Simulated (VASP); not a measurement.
The cell holds one ZnO (wurtzite) (1 0 -1 0) slab, with vacuum along c, ions free to move until forces fall under 0.03 eV/Å, no reconstruction beyond this cell, dipole correction on. Ionisation potential and electron affinity count from the cell's own band edges, surface states included.

Given:

```xyz
16
Lattice="5.3007 0.0000 0.0000 0.0000 3.2876 0.0000 0.0000 0.0000 26.5624" Properties=species:S:1:pos:R:3 pbc="T T T"
Zn     0.1740     0.0000    17.6719
Zn     2.6335     1.6438    17.2072
Zn     5.2993     1.6438    15.0971
Zn     2.6229     0.0000    14.2841
Zn     5.2733     0.0000    12.2783
Zn     2.6489     1.6438    11.4654
Zn     5.2839     1.6438     9.3552
Zn     2.8243     0.0000     8.8905
O      2.0101     0.0000    18.0224
O      4.6350     1.6438    17.0567
O      1.9911     1.6438    15.2085
O      4.6356     0.0000    14.2035
O      1.9853     0.0000    12.3589
O      4.6415     1.6438    11.3540
O      1.9847     1.6438     9.5057
O      4.6605     0.0000     8.5400
```

Level of theory: PBE GGA, VASP's PBE PAW potentials (set 64) (plane waves; VASP). Run with 450 eV cut-off, 4×6×1 Γ-centred mesh, Gaussian smearing of 0.050 eV, potentials Zn O.

Slab and bulk use different k-meshes, so the surface energy is good to a few per cent at best.

- surface energy = 0.85 J/m^2
- ionisation potential = 5.81 eV
- electron affinity = 4.91 eV
- band gap (on the k-mesh) = 0.90 eV

The cell is a thin slab with vacuum, built from ZnO (wurtzite): (100) face.
